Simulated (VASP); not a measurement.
Calculation: optB88-vdW, VASP's PBE PAW potentials (set 64) (plane waves; VASP 6.6.1).

VASP ran on this input.

### KPOINTS
```
Regular mesh
0
G
 5 5 3
```

File POSCAR:
```
PbI2
1.0
  4.5429078835   0.0000000000   0.0000000000
 -2.2714539417   3.9342737911   0.0000000000
  0.0000000000   0.0000000000   6.9583726433
Pb I
1 2
Cartesian
  0.0000000000   0.0000000000   0.0000000000
 -0.0000022714   2.6228505055   1.8612830910
  2.2714562132   1.3114232856   5.0970895523
```

INCAR:
```
SYSTEM = PbI2
PREC = Accurate
ENCUT = 480
EDIFF = 1E-6
NELM = 100
ALGO = Normal
LREAL = .FALSE.
LASPH = .TRUE.
ISMEAR = 0
SIGMA = 0.05
GGA = BO
PARAM1 = 0.1833333333
PARAM2 = 0.22
LUSE_VDW = .TRUE.
AGGAC = 0.0
LMAXMIX = 4
LWAVE = .FALSE.
LCHARG = .FALSE.
IBRION = 2
ISIF = 3
NSW = 60
EDIFFG = -0.02
```

POTCAR, in this order: Pb_d I (PBE.64 set). Program: vasp_std.

Output

**OSZICAR**
```
       N       E                     dE             d eps       ncg     rms          rms(c)
DAV:   1     0.237196280197E+03    0.23720E+03   -0.11499E+04   432   0.129E+03
DAV:   2     0.209063833052E+02   -0.21629E+03   -0.21074E+03   492   0.323E+02
DAV:   3    -0.899806789747E+00   -0.21806E+02   -0.20989E+02   554   0.107E+02
DAV:   4    -0.167036653863E+01   -0.77056E+00   -0.76910E+00   586   0.235E+01
DAV:   5    -0.168833840689E+01   -0.17972E-01   -0.17970E-01   522   0.317E+00    0.342E+00
DAV:   6    -0.148954730844E+01    0.19879E+00   -0.52890E-01   530   0.491E+00    0.227E+00
DAV:   7    -0.148651817461E+01    0.30291E-02   -0.18341E-01   542   0.215E+00    0.106E+00
DAV:   8    -0.148892259679E+01   -0.24044E-02   -0.21563E-02   450   0.141E+00    0.219E-01
DAV:   9    -0.148904975243E+01   -0.12716E-03   -0.32086E-03   468   0.445E-01    0.879E-02
DAV:  10    -0.148918772705E+01   -0.13797E-03   -0.38738E-04   448   0.163E-01    0.312E-02
DAV:  11    -0.148920529497E+01   -0.17568E-04   -0.40389E-05   498   0.431E-02    0.131E-02
DAV:  12    -0.148920631918E+01   -0.10242E-05   -0.11860E-05   456   0.212E-02    0.306E-03
DAV:  13    -0.148920625339E+01    0.65795E-07   -0.59991E-07   250   0.537E-03
   1 F= -.14892063E+01 E0= -.14892063E+01  d E =-.148921E+01
       N       E                     dE             d eps       ncg     rms          rms(c)
DAV:   1    -0.197121070159E+01   -0.48200E+00   -0.14677E+01   538   0.560E+01    0.357E+00
DAV:   2    -0.158700043512E+01    0.38421E+00   -0.79426E-01   550   0.122E+01    0.142E+00
DAV:   3    -0.151003057511E+01    0.76970E-01   -0.29569E-01   554   0.693E+00    0.523E-01
DAV:   4    -0.150962700205E+01    0.40357E-03   -0.55265E-03   486   0.572E-01    0.442E-01
DAV:   5    -0.150898158832E+01    0.64541E-03   -0.20555E-03   550   0.358E-01    0.126E-01
DAV:   6    -0.150896775626E+01    0.13832E-04   -0.16311E-04   570   0.114E-01    0.363E-02
DAV:   7    -0.150897096287E+01   -0.32066E-05   -0.89922E-06   460   0.226E-02    0.377E-03
DAV:   8    -0.150897136903E+01   -0.40616E-06   -0.61916E-07   256   0.667E-03
   2 F= -.15089714E+01 E0= -.15089714E+01  d E =-.197651E-01
       N       E                     dE             d eps       ncg     rms          rms(c)
DAV:   1    -0.152254850454E+01   -0.13578E-01   -0.38801E-01   540   0.853E+00    0.609E-01
DAV:   2    -0.151173842588E+01    0.10810E-01   -0.22438E-02   554   0.208E+00    0.230E-01
DAV:   3    -0.150973410519E+01    0.20043E-02   -0.77462E-03   554   0.111E+00    0.838E-02
DAV:   4    -0.150972607671E+01    0.80285E-05   -0.15261E-04   528   0.924E-02    0.669E-02
DAV:   5    -0.150971776829E+01    0.83084E-05   -0.53360E-05   542   0.611E-02    0.182E-02
DAV:   6    -0.150971857608E+01   -0.80779E-06   -0.35496E-06   442   0.150E-02
   3 F= -.15097186E+01 E0= -.15097186E+01  d E =-.205123E-01
```

**OUTCAR**
```
------------------------ aborting loop because EDIFF is reached ----------------------------------------
  FORCE on cell =-STRESS in cart. coord.  units (eV):
  Direction    XX          YY          ZZ          XY          YZ          ZX
  --------------------------------------------------------------------------------------
  Total       -0.0096413     -0.0096413      0.0016529     -0.0000000     -0.0000000      0.0000000
  in kB       -0.1195407     -0.1195407      0.0204941     -0.0000000     -0.0000000      0.0000000
  external PRESSURE =      -0.0728624 kB  Pullay stress =       0.0000000 kB
  volume of cell :      129.22
      direct lattice vectors                 reciprocal lattice vectors
     4.599830236  0.000000000 -0.000000000     0.217399328  0.125515555  0.000000000
    -2.299915118  3.983570000 -0.000000000    -0.000000000  0.251031110  0.000000000
     0.000000000 -0.000000000  7.052074887     0.000000000  0.000000000  0.141802238
  FREE ENERGIE OF THE ION-ELECTRON SYSTEM (eV)
  ---------------------------------------------------
  free  energy   TOTEN  =        -1.5097185761 eV

  energy  without entropy=       -1.5097185761  energy(sigma->0) =       -1.50971858

 reached required accuracy - stopping structural energy minimisation
```
(Selected blocks of OUTCAR.)

File CONTCAR:
```
PbI2
   1.00000000000000
     4.5998302361704644    0.0000000000007234   -0.0000000000000000
    -2.2999151180339790    3.9835700004546477   -0.0000000000000000
     0.0000000000000000   -0.0000000000000000    7.0520748868747756
  Pb              I
     1     2
Direct
     0.0000000000000000    1.0000000000000000    0.0000000000000000
     0.3333330000000032    0.6666669999999968    0.2689324418789739
     0.6666669999999968    0.3333330000000032    0.7310675581210261
```

### OUTCAR
```
 val. band max:        2.1104302044   @ k =   0.0000   0.0000   0.3333

 cond. band min:       4.4788668864   @ k =   0.0000   0.0000   0.3333


 Fermi energy:         2.3205940867

 k-point     1 :       0.0000    0.0000    0.0000
  band No.  band energies     occupation
      1     -13.9364      2.00000
      2     -13.9364      2.00000
      3     -13.9202      2.00000
      4     -13.9158      2.00000
      5     -13.9158      2.00000
      6      -9.8340      2.00000
      7      -9.1561      2.00000
      8      -4.7792      2.00000
      9       1.0509      2.00000
     10       1.3297      2.00000
     11       1.3297      2.00000
     12       1.3935      2.00000
     13       1.3935      2.00000
     14       1.5717      2.00000
     15       4.6930      0.00000
     16       5.4986      0.00000
     17       5.4986      0.00000
     18       8.5399      0.00000

 k-point     2 :       0.2000   -0.0000    0.0000
  band No.  band energies     occupation
      1     -13.9467      2.00000
      2     -13.9323      2.00000
      3     -13.9194      2.00000
      4     -13.9156      2.00000
      5     -13.9143      2.00000
      6      -9.6736      2.00000
      7      -9.0927      2.00000
      8      -4.8784      2.00000
      9      -0.0137      2.00000
     10       0.5784      2.00000
     11       0.8055      2.00000
     12       1.5932      2.00000
     13       1.6444      2.00000
     14       2.0034      2.00000
     15       4.9797      0.00000
     16       5.5459      0.00000
     17       5.6736      0.00000
     18       8.4112      0.00000

 k-point     3 :       0.4000   -0.0000    0.0000
  band No.  band energies     occupation
      1     -13.9651      2.00000
      2     -13.9291      2.00000
      3     -13.9230      2.00000
      4     -13.9086      2.00000
      5     -13.9084      2.00000
      6      -9.3314      2.00000
      7      -9.0363      2.00000
      8      -5.1393      2.00000
      9      -0.4720      2.00000
...
```

Energy and stress use the plane-wave basis of the starting cell. Unless said otherwise, spin-orbit coupling is left out, though it shifts the bands of the heavy elements here.

The compound is PbI2 in the 1T layered structure. This run relaxes it. Symmetry was kept, so distortions that lower it aren't found. The start is the result of an earlier pass.
